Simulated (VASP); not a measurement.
Computed with revTPSS meta-GGA, VASP's PBE PAW potentials (set 64) (plane waves; VASP 6.6.1).

VASP ran on this input.

### INCAR
```
METAGGA = RTPSS
SIGMA = 0.05
ISIF = 4
LCHARG = .FALSE.
LASPH = .TRUE.   ! aspherical one-centre terms
LREAL = .FALSE.   ! projection in real space or not
ENCUT = 520   ! plane-wave cut-off (eV)
NELM = 100   ! most electronic steps
EDIFFG = -0.01   ! ionic stop
PREC = Accurate
ISMEAR = 0   ! Gaussian
LMAXMIX = 6
LMIXTAU = .TRUE.
LWAVE = .FALSE.
IBRION = 2
EDIFF = 1E-7   ! SCF stop (eV)
NSW = 30
ALGO = Normal   ! blocked Davidson
SYSTEM = PtS2
```

**POSCAR**
```
PtS2
1.0
  1.7701179979  -3.0659343782   0.0000000000
  1.7701179979   3.0659343782   0.0000000000
  0.0000000000   0.0000000000   5.7447933686
Pt S
1 2
direct
  0.0000000000   0.0000000000   0.0000000000
  0.3333330000   0.6666670000   0.2149913743
  0.6666670000   0.3333330000   0.7850086257
```

### KPOINTS
```
Automatic mesh
0
Gamma
7 7 4
0 0 0
```

POTCAR, in this order: Pt S (PBE.64 set). Program: vasp_std.

Without a dispersion term in the relaxation, distances and binding between the weakly bound layers, chains or molecules are unreliable, and so is what depends on them.

Q: What does the run give for the energy per atom (σ→0)?

A: 
* **energy per atom (σ→0)**: 7.779 eV/atom (VASP counts from the PBE reference atoms of the potentials, not from revTPSS atoms, so the positive sign doesn't mean that the crystal is unbound)

File OSZICAR:
```
...
DAV:   2     0.233379433795E+02    0.16286E-04   -0.29484E-04  1029   0.146E-01    0.279E-02
DAV:   3     0.233379465370E+02    0.31575E-05   -0.21953E-05  1153   0.406E-02    0.152E-02
DAV:   4     0.233379492067E+02    0.26697E-05   -0.12078E-05  1043   0.242E-02    0.574E-03
DAV:   5     0.233379482945E+02   -0.91219E-06   -0.20122E-06   966   0.128E-02    0.265E-03
DAV:   6     0.233379487303E+02    0.43578E-06   -0.12128E-06   938   0.101E-02    0.172E-03
DAV:   7     0.233379481343E+02   -0.59596E-06   -0.24309E-07   817   0.529E-03    0.534E-04
DAV:   8     0.233379481544E+02    0.20087E-07   -0.43446E-08   805   0.194E-03
   2 F= 0.23337948E+02 E0= 0.23337948E+02  d E =-.540105E-04
```

The compound is PtS2 in the 1T layered structure. This run relaxes it. Symmetry was kept, so distortions that lower it aren't found.
